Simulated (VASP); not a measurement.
# LiNd: structure and properties in VASP, part 4 of 5

Wanted: the relaxed cell of LiNd and its properties. The cell is invented: it takes the structure of COD entry 1523864, NdTl (space group 221 there), with some of its atoms replaced by other elements, volume scaled by an estimate. It may not be a known or stable phase. Left out of this account: 7 further runs (self-consistent run: a volume scan without its fit; self-consistent run: a spoilt try).

VASP 6.6.1, plane waves and PAW; the level of theory is named at each step.

Still holding for the runs below: The cell holds one magnetic atom, so no antiferromagnetic order fits into it. The k-mesh is coarse for a metal. Without U or exact exchange the f electrons of Nd come out too delocalised, which can shrink the cell and pin f bands at the Fermi level.

So far, moment of the cell, from the last line of the log (μB): step 2 (relaxing cell and atoms (SCAN + D3(BJ))) 4.39; step 3 (second relaxation) 4.39. The relaxed cell has a = 3.843 Å (conventional setting).

## (5) Bands along the symmetry lines (SCAN + D3(BJ))

This step: SCAN with D3(BJ), spin-polarised from a ferromagnetic start; plane waves and PAW (Nd, Li_sv); invented cell (VASP 6.6.1).

Levels along the symmetry lines show where the bands peak and cross; KPOINTS_OPT computes them in the converged potential.

File INCAR:

```
SYSTEM = LiNd
PREC = Accurate
ENCUT = 650
EDIFF = 1E-06
NELM = 100
ISMEAR = 0
SIGMA = 0.05
LREAL = .FALSE.
ALGO = Normal
METAGGA = SCAN
IVDW = 12
LASPH = .TRUE.
NBANDS = 21
ISPIN = 2
MAGMOM = 3.168 0.003
LMAXMIX = 6
LORBIT = 11
LWAVE = .FALSE.
LCHARG = .FALSE.
```

File POSCAR:

```
LiNd
1.0
    3.8428539867      0.0000000000      0.0000000000
    0.0000000000      3.8428539867      0.0000000000
    0.0000000000      0.0000000000      3.8428539867
Nd Li
1 1
Direct
    0.0000000000      0.0000000000      0.0000000000
    0.5000000000      0.5000000000      0.5000000000
```

File KPOINTS:

```
Automatic mesh
0
Gamma
6 6 6
0 0 0
```

File KPOINTS_OPT:

```
Line mode
16
Line-mode
Reciprocal
  0.00000000   0.00000000   0.00000000 GAMMA
  0.00000000   0.50000000   0.00000000 X

  0.00000000   0.50000000   0.00000000 X
  0.50000000   0.50000000   0.00000000 M

  0.50000000   0.50000000   0.00000000 M
  0.00000000   0.00000000   0.00000000 GAMMA

  0.00000000   0.00000000   0.00000000 GAMMA
  0.50000000   0.50000000   0.50000000 R

  0.50000000   0.50000000   0.50000000 R
  0.00000000   0.50000000   0.00000000 X

  0.50000000   0.50000000   0.00000000 M
  0.50000000   0.50000000   0.50000000 R
```

PAW data sets: Nd and Li_sv (PBE family, release 64).

Command:

```sh
$ mpirun -np 1 vasp_std
```

The program printed:

```text
[... set-up lines as in an earlier step ...]
 entering main loop
       N       E                     dE             d eps       ncg     rms          rms(c)
DAV:   1     0.949231534214E+02    0.94923E+02   -0.75313E+03  2129   0.198E+03
DAV:   2    -0.334255266597E+02   -0.12835E+03   -0.11627E+03  2735   0.308E+02
DAV:   3    -0.536234503214E+02   -0.20198E+02   -0.19515E+02  2775   0.129E+02
DAV:   4    -0.558626601878E+02   -0.22392E+01   -0.22094E+01  3033   0.241E+01
DAV:   5    -0.560656862715E+02   -0.20303E+00   -0.20232E+00  2330   0.656E+00    0.504E+01
DAV:   6    -0.928898242609E+02   -0.36824E+02   -0.14838E+02  2212   0.133E+02    0.156E+02
DAV:   7    -0.758856246186E+02    0.17004E+02   -0.10967E+01  2807   0.437E+01    0.825E+01
DAV:   8    -0.615480693899E+02    0.14338E+02   -0.93664E+00  2266   0.428E+01    0.984E+01
DAV:   9    -0.521280071801E+02    0.94201E+01   -0.77799E+00  2670   0.278E+01    0.452E+01
DAV:  10    -0.479682364569E+02    0.41598E+01   -0.54678E+01  2689   0.516E+01    0.694E+01
DAV:  11    -0.474188906567E+02    0.54935E+00   -0.19145E+00  2858   0.104E+01    0.609E+01
DAV:  12    -0.461691672089E+02    0.12497E+01   -0.13296E+00  2657   0.135E+01    0.402E+01
DAV:  13    -0.472046719752E+02   -0.10355E+01   -0.41547E-01  2705   0.103E+01    0.290E+01
DAV:  14    -0.486028455181E+02   -0.13982E+01   -0.81881E-01  2541   0.788E+00    0.278E+01
DAV:  15    -0.484572888612E+02    0.14556E+00   -0.95280E-02  2768   0.217E+00    0.295E+01
DAV:  16    -0.484946078717E+02   -0.37319E-01   -0.24906E-02  2495   0.106E+00    0.296E+01
DAV:  17    -0.486449147852E+02   -0.15031E+00   -0.46186E-02  2457   0.193E+00    0.296E+01
DAV:  18    -0.488397109392E+02   -0.19480E+00   -0.66852E-02  2588   0.305E+00    0.268E+01
DAV:  19    -0.495127265815E+02   -0.67302E+00   -0.36894E-01  2542   0.135E+01    0.191E+01
DAV:  20    -0.495822069312E+02   -0.69480E-01   -0.38370E-01  2622   0.106E+01    0.177E+01
DAV:  21    -0.495630291265E+02    0.19178E-01   -0.99662E-02  2264   0.261E+00    0.139E+01
DAV:  22    -0.495182622990E+02    0.44767E-01   -0.36738E-02  2492   0.206E+00    0.130E+01
DAV:  23    -0.495076360221E+02    0.10626E-01   -0.23750E-02  2643   0.164E+00    0.111E+01
DAV:  24    -0.495031811176E+02    0.44549E-02   -0.12565E-02  2446   0.930E-01    0.969E+00
DAV:  25    -0.495173635658E+02   -0.14182E-01   -0.47800E-03  2511   0.905E-01    0.928E+00
DAV:  26    -0.495480611744E+02   -0.30698E-01   -0.16140E-02  2199   0.114E+00    0.612E+00
DAV:  27    -0.495579699305E+02   -0.99088E-02   -0.15363E-02  2569   0.156E+00    0.452E+00
DAV:  28    -0.495617538465E+02   -0.37839E-02   -0.48382E-03  2226   0.508E-01    0.380E+00
DAV:  29    -0.495685578165E+02   -0.68040E-02   -0.51218E-03  2539   0.557E-01    0.122E+00
DAV:  30    -0.495702908948E+02   -0.17331E-02   -0.33107E-03  2348   0.438E-01    0.681E-01
DAV:  31    -0.495711174632E+02   -0.82657E-03   -0.16453E-03  2721   0.331E-01    0.549E-01
DAV:  32    -0.495710130034E+02    0.10446E-03   -0.58662E-04  2208   0.190E-01    0.289E-01
DAV:  33    -0.495710331817E+02   -0.20178E-04   -0.31335E-04  2328   0.116E-01    0.237E-01
DAV:  34    -0.495710400487E+02   -0.68670E-05   -0.34773E-04  2329   0.144E-01    0.911E-02
DAV:  35    -0.495710663628E+02   -0.26314E-04   -0.15785E-04  2104   0.104E-01    0.119E-01
DAV:  36    -0.495710803029E+02   -0.13940E-04   -0.90673E-05  2167   0.578E-02    0.418E-02
DAV:  37    -0.495710508531E+02    0.29450E-04   -0.31892E-05  2324   0.394E-02    0.386E-02
DAV:  38    -0.495710350788E+02    0.15774E-04   -0.61102E-05  2232   0.468E-02    0.371E-02
DAV:  39    -0.495710309892E+02    0.40896E-05   -0.14595E-05  2255   0.283E-02    0.156E-02
DAV:  40    -0.495710243419E+02    0.66473E-05   -0.98795E-06  2303   0.251E-02    0.200E-02
DAV:  41    -0.495710227776E+02    0.15643E-05   -0.12818E-06  1726   0.102E-02    0.523E-03
DAV:  42    -0.495710218940E+02    0.88360E-06   -0.29061E-07  1269   0.690E-03
   1 F= -.49709411E+02 E0= -.49706190E+02  d E =-.644194E-02  mag=     4.3895
 Start KPOINTS_OPT (optional k-point list driver)
k-point batch [1-20\96]
       N       E                     dE             ncg
DAV:   1    -0.171501036538E+04   -0.67845E+04     2051
DAV:   2    -0.442513045929E+04   -0.27101E+04     2690
DAV:   3    -0.484440841818E+04   -0.41928E+03     2749
DAV:   4    -0.488778644517E+04   -0.43378E+02     2886
DAV:   5    -0.489016907712E+04   -0.23826E+01     2291
DAV:   6    -0.489060148338E+04   -0.43241E+00     2884
DAV:   7    -0.489061732677E+04   -0.15843E-01     2340
DAV:   8    -0.489061995602E+04   -0.26292E-02     2850
DAV:   9    -0.489062011044E+04   -0.15442E-03     2057
DAV:  10    -0.489062014881E+04   -0.38373E-04     2301
DAV:  11    -0.489062015141E+04   -0.25917E-05     1644
DAV:  12    -0.489062015153E+04   -0.12382E-06     1250
[...]
k-point batch [81-96\96]
       N       E                     dE             ncg
DAV:   1     0.224256284731E+03   -0.12650E+05     1669
DAV:   2    -0.175843216727E+04   -0.19827E+04     2152
DAV:   3    -0.205878815291E+04   -0.30036E+03     2190
DAV:   4    -0.208774782457E+04   -0.28960E+02     2516
DAV:   5    -0.208949824375E+04   -0.17504E+01     1787
DAV:   6    -0.208984848664E+04   -0.35024E+00     2450
DAV:   7    -0.208985938950E+04   -0.10903E-01     1809
DAV:   8    -0.208986091673E+04   -0.15272E-02     2316
DAV:   9    -0.208986099682E+04   -0.80090E-04     1595
DAV:  10    -0.208986101372E+04   -0.16900E-04     1798
DAV:  11    -0.208986101495E+04   -0.12312E-05     1286
DAV:  12    -0.208986101505E+04   -0.10165E-06     1118
```

It took 5.6 min on 1 MPI rank of Intel Xeon 6975P-C (Granite Rapids), shared host; peak memory 0.26 GiB.

OUTCAR, selected parts (step 5):

```text
   k-points           NKPTS =     20   k-points in BZ     NKDIM =     20   number of bands    NBANDS=     21

   NELECT =      17.0000    total number of electrons

 E-fermi :   3.0843

 spin component 1
 k-point     1 :       0.0000    0.0000    0.0000
  band No.  band energies     occupation
    ...
      7       0.5633      1.00000
      8       0.5786      1.00000
      9       0.5786      1.00000
     10       2.2230      1.00000
     11       2.2354      1.00000
     12       3.2169      0.00009
     13       3.2545      0.00000
     14       3.2545      0.00000
     15       4.4869      0.00000
     16       7.0060      0.00000
    ...

 k-point     2 :       0.1667    0.0000    0.0000
  band No.  band energies     occupation
    ...
      7       0.5626      1.00000
      8       0.5737      1.00000
      9       0.5890      1.00000
     10       2.3547      1.00000
     11       2.4515      1.00000
     12       3.2124      0.00015
     13       3.2329      0.00001
     14       3.2703      0.00000
     15       4.4751      0.00000
     16       5.9690      0.00000
    ...

 Edisp (eV)   -0.13839

  Total      -0.01271    -0.01271    -0.01271     0.00000    -0.00000     0.00000
  in kB      -0.35891    -0.35891    -0.35891     0.00000    -0.00000     0.00000
  external pressure =       -0.36 kB  Pullay stress =        0.00 kB

 POSITION                                       TOTAL-FORCE (eV/Angst)
 -----------------------------------------------------------------------------------
      0.00000      0.00000      0.00000         0.000000      0.000000      0.000000
      1.92143      1.92143      1.92143         0.000000      0.000000      0.000000
 -----------------------------------------------------------------------------------
    total drift:                                0.000000      0.000000     -0.000000

  FREE ENERGIE OF THE ION-ELECTRON SYSTEM (eV)
  ---------------------------------------------------
  free  energy   TOTEN  =       -49.7094114495 eV

  energy  without entropy=      -49.7029695139  energy(sigma->0) =      -49.70619048

 magnetization (x)
# of ion       s       p       d       f       tot
--------------------------------------------------
    1        0.005  -0.273   0.342   3.095   3.168
    2       -0.001   0.003   0.000   0.000   0.003
--------------------------------------------------
tot          0.004  -0.270   0.342   3.095   3.171

[... 7 parts as in an earlier step ...]

[... 14 further parts left out ...]
```

Spin-orbit coupling is off here; with elements this heavy it splits and shifts levels by tenths of an eV or more.

This step gave:

```yaml
scf_cycles: 42
bands: 21
fermi_energy: 3.084 eV
pressure: -0.03589 GPa
moment_of_the_cell_from_the_last_line_of_the_log: 4.389 μB
```

Spin up. The electronic bands at the labelled points (eV, zero at the Fermi level; # counts the bands kept):

```
          point     #3     #4     #5     #6     #7    #8    #9   #10
              Γ  -2.51  -2.51  -0.86  -0.85   0.13  0.17  0.17  1.40
0.47 of the way  -2.50  -2.49  -0.62  -0.48   0.08  0.16  0.20  1.38
              X  -2.48  -2.46  -0.54  -0.30   0.08  0.24  0.28  1.36
0.53 of the way  -2.45  -1.66  -1.22   0.03   0.08  0.27  0.63  1.15
              M  -2.42  -1.72  -0.66   0.09   0.09  0.30  1.05  1.05
0.47 of the way  -2.51  -2.47  -0.51  -0.04   0.00  0.21  0.33  1.19
              Γ  -2.51  -2.51  -0.86  -0.85   0.13  0.17  0.17  1.40
0.53 of the way  -2.46  -1.95  -0.05  -0.04  -0.01  0.08  0.09  1.17
              R  -2.42  -1.35  -1.34  -1.34   0.08  0.11  0.11  1.03
0.53 of the way  -2.45  -1.15  -1.09  -0.11   0.04  0.09  0.15  1.19
              X  -2.48  -2.46  -0.54  -0.30   0.08  0.24  0.28  1.36
      jump to M  -2.42  -1.72  -0.66   0.09   0.09  0.30  1.05  1.05
0.53 of the way  -2.43  -1.53  -0.61  -0.61   0.03  0.10  0.10  1.14
              R  -2.42  -1.35  -1.34  -1.34   0.08  0.11  0.11  1.03
```

Of the projections kept (Nd, Li), the largest for each band there; the rest of the weight can lie on other orbitals:

```
point       #3       #4       #5       #6       #7       #8       #9      #10
    Γ  Nd 1.00  Nd 1.00  Nd 1.00  Nd 1.00  Nd 1.00  Nd 1.00  Nd 1.00  Nd 1.00
    X  Nd 1.00  Nd 1.00  Nd 0.76  Nd 1.00  Nd 1.00  Nd 1.00  Nd 1.00  Nd 1.00
    M  Nd 1.00  Nd 0.88  Nd 1.00  Nd 1.00  Nd 1.00  Nd 1.00  Nd 0.87  Nd 0.87
    Γ  Nd 1.00  Nd 1.00  Nd 1.00  Nd 1.00  Nd 1.00  Nd 1.00  Nd 1.00  Nd 1.00
    R  Nd 1.00  Nd 0.96  Nd 0.96  Nd 0.96  Nd 1.00  Nd 1.00  Nd 1.00  Nd 0.99
    X  Nd 1.00  Nd 1.00  Nd 0.76  Nd 1.00  Nd 1.00  Nd 1.00  Nd 1.00  Nd 1.00
```

Spin down. Electronic bands along the path, in eV, zero at the Fermi level; # counts the bands kept:

```
          point     #1     #2     #3    #4    #5
              Γ  -3.50   0.91   0.91  1.80  1.80
0.47 of the way  -2.82   0.87   1.23  1.74  1.79
              X  -1.52  -0.14   1.77  1.80  1.82
0.53 of the way  -0.65  -0.45   1.55  1.69  1.82
              M  -1.08   1.29   1.29  1.41  1.65
0.47 of the way  -1.82   0.63   1.28  1.73  1.77
              Γ  -3.50   0.91   0.91  1.80  1.80
0.53 of the way  -1.26   0.71   0.71  1.59  1.77
              R  -0.70  -0.70  -0.70  1.45  1.85
0.53 of the way  -0.59  -0.16   0.54  1.66  1.82
              X  -1.52  -0.14   1.77  1.80  1.82
      jump to M  -1.08   1.29   1.29  1.41  1.65
0.53 of the way  -0.88  -0.03  -0.03  1.56  1.84
              R  -0.70  -0.70  -0.70  1.45  1.85
```

Of the projections kept (Nd, Li), the largest for each band there; the rest of the weight can lie on other orbitals:

```
point       #1       #2       #3       #4       #5
    Γ  Nd 0.64  Nd 1.00  Nd 1.00  Nd 1.00  Nd 1.00
    X  Nd 0.91  Nd 0.66  Nd 1.00  Nd 1.00  Nd 1.00
    M  Nd 0.84  Nd 0.92  Nd 0.92  Nd 1.00  Nd 1.00
    Γ  Nd 0.64  Nd 1.00  Nd 1.00  Nd 1.00  Nd 1.00
    R  Nd 0.94  Nd 0.94  Nd 0.94  Nd 0.99  Nd 1.00
    X  Nd 0.91  Nd 0.66  Nd 1.00  Nd 1.00  Nd 1.00
```

There is no gap at this level.

(Continued in part 5 of 5.)

[Lines on the potential files, build, host, timing and source positions are cut from VASP's logs without a mark.]

[Logs are printed without paths, hosts, clocks, repeated set-up lines and the standing remarks that a program may print on its own settings, such as how far it seeks lower states.]

[Hosts, paths, dates, database ids (printed as entryN), source tags and the programs' standing remarks are cut or masked in the printed files.]

[A measured line is paired with the nearest computed mode of its activity, which favours agreement.]

[In band tables of VASP the shares of atoms and orbitals are scaled to a sum of 1 inside the atoms' spheres.]
